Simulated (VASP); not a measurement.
A convergence study with VASP on BAs (zinc blende): a few settings are varied, all else stays as given below, so the limit is that of these other settings.

```
CELL_PARAMETERS angstrom
      0.00000     2.39000     2.39000
      2.39000     0.00000     2.39000
      2.39000     2.39000     0.00000
ATOMIC_POSITIONS crystal
  B  0.00000 0.00000 0.00000
  As 0.25000 0.25000 0.25000
```

Calculation: HSE06 screened hybrid, VASP's PBE PAW potentials (set 64) (plane waves; VASP). The last row used: 520 eV cut-off, 4×4×4 Γ-centred mesh, Gaussian smearing of 0.050 eV, potentials B As.

Gaps are read on the run's mesh, which can miss a band edge.

| setting | E (eV/atom) | pressure (GPa) | gap on the mesh (eV) | electronic steps |
|---|---|---|---|---|
| ENCUT = 300, PRECFOCK = Fast | -6.5571 | -0.91 | 2.134 | 19 |
| ENCUT = 400, PRECFOCK = Fast | -6.5621 | -0.26 | 2.137 | 19 |
| ENCUT = 520, PRECFOCK = Fast | ___ | -0.26 | 2.137 | 19 |
| ENCUT = 300, PRECFOCK = Normal | -6.5571 | -0.91 | 2.134 | 19 |
| ENCUT = 400, PRECFOCK = Normal | -6.5621 | -0.26 | 2.137 | 19 |
| ENCUT = 520, PRECFOCK = Normal | -6.5623 | -0.27 | 2.137 | 19 |
| ENCUT = 300, PRECFOCK = Accurate | -6.5571 | -0.91 | 2.134 | 19 |
| ENCUT = 400, PRECFOCK = Accurate | -6.5621 | -0.26 | 2.137 | 19 |
| ENCUT = 520, PRECFOCK = Accurate | -6.5623 | -0.27 | 2.137 | 19 |

Complete the blanks.

- ENCUT = 520, PRECFOCK = Fast, E (eV/atom): -6.5625

Left out are rungs that failed or repeat a setting and relaxations that didn't move; long series are thinned to 24 rows.

The compound is BAs in the zinc blende structure. The cell was not relaxed at this level.
